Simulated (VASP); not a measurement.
All values below come from PBE GGA, VASP's PBE PAW potentials (set 64) (plane waves; VASP).

VASP ran on this input.

**POSCAR**
```
EuO
1
    0.0000000000     2.4888842370     2.4888842370
    2.4888842370     0.0000000000     2.4888842370
    2.4888842370     2.4888842370     0.0000000000
Eu O
1 1
Direct
  0.0000000000   0.0000000000   0.0000000000
  0.4949776692   0.5050223308   0.4949776692
```

INCAR:
```
ALGO = Normal
EDIFF = 1E-7
ENCUT = 600
GGA = PE
ISIF = 2
ISMEAR = 0
LASPH = .TRUE.
LCHARG = .FALSE.
LMAXMIX = 6
LREAL = .FALSE.
LWAVE = .FALSE.
NELM = 100
PREC = Accurate
SIGMA = 0.05
SYSTEM = EuO
```

### KPOINTS
```
Automatic mesh
0
Gamma
8 8 8
0 0 0
```

POTCAR, in this order: Eu_2 O (PBE.64 set). Program: vasp_std.

Output

File OSZICAR:
```
       N       E                     dE             d eps       ncg     rms          rms(c)
DAV:   1     0.960903058596E+02    0.96090E+02   -0.68541E+03  1378   0.136E+03
DAV:   2    -0.625264200465E+01   -0.10234E+03   -0.96509E+02  1948   0.339E+02
DAV:   3    -0.150082022037E+02   -0.87556E+01   -0.86326E+01  2014   0.102E+02
DAV:   4    -0.151503374860E+02   -0.14214E+00   -0.14170E+00  2085   0.111E+01
DAV:   5    -0.151514230482E+02   -0.10856E-02   -0.10853E-02  1915   0.759E-01    0.165E+01
DAV:   6    -0.133062990495E+02    0.18451E+01   -0.13059E+01  2069   0.300E+01    0.167E+01
DAV:   7    -0.132123970197E+02    0.93902E-01   -0.54946E-01  1991   0.712E+00    0.996E+00
DAV:   8    -0.132227799491E+02   -0.10383E-01   -0.80163E-02  2041   0.384E+00    0.516E-01
DAV:   9    -0.132226555424E+02    0.12441E-03   -0.25562E-03  1652   0.494E-01    0.131E-01
DAV:  10    -0.132230590510E+02   -0.40351E-03   -0.67612E-04  1923   0.303E-01    0.898E-02
DAV:  11    -0.132230643379E+02   -0.52869E-05   -0.39783E-05  2060   0.797E-02    0.362E-02
DAV:  12    -0.132230687201E+02   -0.43822E-05   -0.66355E-06  1475   0.240E-02    0.152E-03
DAV:  13    -0.132230688518E+02   -0.13170E-06   -0.15745E-07  1576   0.396E-03    0.959E-04
DAV:  14    -0.132230689116E+02   -0.59790E-07   -0.30820E-08   937   0.258E-03
   1 F= -.13223069E+02 E0= -.13223069E+02  d E =-.168287E-11
```

OUTCAR:
```
------------------------ aborting loop because EDIFF is reached ----------------------------------------
  FORCE on cell =-STRESS in cart. coord.  units (eV):
  Direction    XX          YY          ZZ          XY          YZ          ZX
  --------------------------------------------------------------------------------------
  Total       -0.0229521     -0.0039568     -0.0229521      0.0000000      0.0000000      0.0000000
  in kB       -1.1925852     -0.2055950     -1.1925852      0.0000000      0.0000000      0.0000000
  external PRESSURE =      -0.8635885 kB  Pullay stress =       0.0000000 kB
  volume of cell :       30.84
      direct lattice vectors                 reciprocal lattice vectors
     0.000000000  2.488884237  2.488884237    -0.200893233  0.200893233  0.200893233
     2.488884237  0.000000000  2.488884237     0.200893233 -0.200893233  0.200893233
     2.488884237  2.488884237  0.000000000     0.200893233  0.200893233 -0.200893233
 POSITION                                       TOTAL-FORCE (eV/Angst)
 -----------------------------------------------------------------------------------
      0.00000      0.00000      0.00000         0.000000     -0.043207      0.000000
      2.48888      2.46388      2.48888         0.000000      0.043207      0.000000
 -----------------------------------------------------------------------------------
    total drift:                                0.000000      0.000112      0.000000
  FREE ENERGIE OF THE ION-ELECTRON SYSTEM (eV)
  ---------------------------------------------------
  free  energy   TOTEN  =       -13.2230689116 eV

  energy  without entropy=      -13.2230689116  energy(sigma->0) =      -13.22306891
```
(Selected blocks of OUTCAR.)

File OUTCAR:
```
 val. band max:        1.5449935603   @ k =   0.5000   0.5000   0.0000

 cond. band min:       4.2663552461   @ k =   0.5000   0.0000   0.5000


 Fermi energy:         1.7617329709

 k-point     1 :       0.0000    0.0000    0.0000
  band No.  band energies     occupation
      1     -13.8511      2.00000
      2     -12.8123      2.00000
      3     -12.8123      2.00000
      4     -12.8098      2.00000
      5       1.4851      2.00000
      6       1.4851      2.00000
      7       1.4860      2.00000
      8       6.0046      0.00000
      9       7.5581      0.00000
     10       7.5615      0.00000
     11       7.5615      0.00000

 k-point     2 :       0.1250    0.0000    0.0000
  band No.  band energies     occupation
      1     -14.4107      2.00000
      2     -12.8304      2.00000
      3     -12.8298      2.00000
      4     -12.3127      2.00000
      5       0.9623      2.00000
      6       1.2193      2.00000
      7       1.2221      2.00000
      8       6.8031      0.00000
      9       7.4298      0.00000
     10       7.9195      0.00000
     11       7.9202      0.00000

 k-point     3 :       0.2500    0.0000    0.0000
  band No.  band energies     occupation
      1     -15.1914      2.00000
      2     -12.8716      2.00000
      3     -12.8711      2.00000
      4     -11.6835      2.00000
      5       0.0068      2.00000
      6       0.6616      2.00000
      7       0.6637      2.00000
      8       7.4705      0.00000
      9       8.5615      0.00000
     10       8.9011      0.00000
     11       8.9015      0.00000

 k-point     4 :       0.3750    0.0000    0.0000
  band No.  band energies     occupation
      1     -15.7531      2.00000
      2     -12.9119      2.00000
      3     -12.9115      2.00000
      4     -11.2714      2.00000
      5      -0.7529      2.00000
      6       0.1863      2.00000
      7       0.1875      2.00000
      8       7.9274      0.00000
      9      10.1206      0.00000
...
```

The 4f electrons are frozen in the core of the lanthanide potential, so 4f levels, which can set the real gap, and their magnetism are missing.

The compound is EuO in the rock salt structure. This cell was strained or had an atom moved on purpose.
